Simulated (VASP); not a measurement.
GaF:

```
Ga F
1.0
     0.00000    2.57696    2.57696
     2.57696    0.00000    2.57696
     2.57696    2.57696    0.00000
Ga F
1 1
Direct
  0.25000 0.25000 0.25000
  0.00000 0.00000 0.00000
```

The cell was built by a generator and needn't be a form met in nature.

| Property | Result |
| --- | --- |
| Program | VASP 6.6.1 |
| Task | relaxation of cell and atoms |
| Functional | PW91 |
| Potentials or basis | VASP PAW PBE potentials, release 64 (Ga_d, F) |
| Cutoff | 600 eV |
| k mesh | 9 × 9 × 9 |
| Occupations | fermi-dirac, width 0.05 eV |
| Spin | no spin polarisation |

At the start: pressure 14.1 GPa; volume 17.11 Å³/atom.

How do energy, volume and symmetry change on relaxing?

Over 13 steps the energy falls by 194.5 meV/atom and the volume is 22.58 Å³/atom (+31.9 %); space group F-43m (No. 216, to 0.05 Å).

Step by step:
| step | energy change (eV) | largest force (eV/Å) | pressure (GPa) | volume (Å³) |
| --- | --- | --- | --- | --- |
| 1 | 0.0000 | 0.0000 | 14.07 | 34.23 |
| 2 | -0.3672 | 0.0000 | 2.42 | 42.22 |
| 3 | -0.3810 | 0.0000 | -1.26 | 47.30 |
| 4 | -0.3891 | 0.0000 | -0.09 | 45.38 |
| 5 | -0.3891 | 0.0000 | 0.16 | 45.14 |
| 6 | -0.3891 | 0.0000 | 0.11 | 45.14 |
| 7 | -0.3891 | 0.0000 | 0.07 | 45.14 |
| 8 | -0.3891 | 0.0000 | 0.09 | 45.14 |
| 9 | -0.3891 | 0.0000 | 0.09 | 45.14 |
| 10 | -0.3891 | 0.0000 | 0.10 | 45.14 |
| 11 | -0.3891 | 0.0000 | 0.10 | 45.14 |
| 12 | -0.3891 | 0.0000 | 0.10 | 45.15 |
| 13 | -0.3891 | 0.0000 | 0.06 | 45.15 |

Final structure:
```
Ga F
1.0
     0.00000    2.82629    2.82629
     2.82629    0.00000    2.82629
     2.82629    2.82629    0.00000
Ga F
1 1
Direct
  0.25000 0.25000 0.25000
  0.00000 0.00000 0.00000
```

Caveat: the volume moved by over 15 % at a fixed basis, so the end points are rough; the PAW data sets were made with another functional, which shifts forces and pressure a little.

Time and hardware: the PW91 cell relaxation behind this (2 atoms in its input) needed 3.3 min (wall time) on one MPI rank of Intel Xeon Platinum 8175M (Skylake/Cascade Lake). The command was `mpirun -np 1 vasp_std > vasp.out`. The host was shared, so the time is rough.
